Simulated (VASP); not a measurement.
## VASP inputs for Ga₂BiP (ordered alloy on zincblende lattice)

INCAR

```
LREAL = .FALSE.
NELM = 120
GGA = CA
ENCUT = 520
PREC = Accurate
NSW = 0
EDIFF = 1E-7
LCHARG = .FALSE.
NBANDS = 31
ISMEAR = -1
IBRION = -1
SIGMA = 0.02
LWAVE = .FALSE.
LASPH = .TRUE.
ISIF = 2
```

KPOINTS

```
KPOINTS created by Atomic Simulation Environment
0
Gamma
8 8 8
0 0 0
```

KPOINTS_OPT

```
special points
9
Reciprocal
0.0000000000 0.0000000000 0.0000000000 1
0.5000000000 0.0000000000 0.0000000000 1
0.5000000000 0.1871270218 -0.1871270218 1
0.8128729782 0.5000000000 0.1871270218 1
0.5000000000 0.5000000000 0.5000000000 1
0.3435635109 0.0000000000 -0.3435635109 1
0.6564364891 0.3435635109 0.0000000000 1
0.5000000000 0.5000000000 0.0000000000 1
0.6564364891 0.6564364891 0.1871270218 1
```

POSCAR

```
P  Bi Ga
 1.0000000000000000
     2.0830587627562864    1.2026545374151500    6.8649705892313753
    -2.0830587627562864    1.2026545374151500    6.8649705892313753
    -0.0000000000000000   -2.4053090748303010    6.8649705892313753
 P   Bi  Ga
   1   1   2
Cartesian
  0.0000000000000000  0.0000000000000000 -0.0028490532024851
  0.0000000000000001 -0.0000000000000004 10.3231268850288860
 -0.0000000000000001 -0.0000000000000009 13.0710502436307365
  0.0000000000000000 -0.0000000000000001  2.3523116341605204
```

VASP ran with the recommended LDA PAW datasets (46 valence electrons in the cell).

Question: What does this run give?

Answer: gap between bands v and c -0.53 eV (bands overlap: a metal); least direct gap 0.00 eV; pressure -2.1 GPa; largest force 0.09 eV/Å.

Band v is the last that the valence electrons fill when counted band by band, and c is the next. Levels in eV from the top of v:

```json
{"point": "Γ", "v−1": "-1.01", "v": "0.00", "c": "0.00", "c+1": "0.02"}
{"point": "L", "v−1": "-3.42", "v": "-1.92", "c": "0.36", "c+1": "1.71"}
{"point": "B1", "v−1": "-3.15", "v": "-2.49", "c": "1.00", "c+1": "1.38"}
{"point": "B", "v−1": "-3.15", "v": "-2.49", "c": "1.00", "c+1": "1.38"}
{"point": "Z", "v−1": "-0.82", "v": "-0.35", "c": "-0.35", "c+1": "1.14"}
{"point": "X", "v−1": "-3.21", "v": "-2.51", "c": "0.86", "c+1": "2.02"}
{"point": "Q", "v−1": "-3.21", "v": "-2.51", "c": "0.86", "c+1": "2.02"}
{"point": "F", "v−1": "-1.82", "v": "-1.46", "c": "-0.53", "c+1": "0.34"}
```

Time and hardware: the LDA single point behind this (4 atoms in its input) took 11 min of wall time on one MPI rank of Intel Xeon Platinum 8488C. The command was `mpirun -np 1 vasp_std`. The host was shared with other jobs.
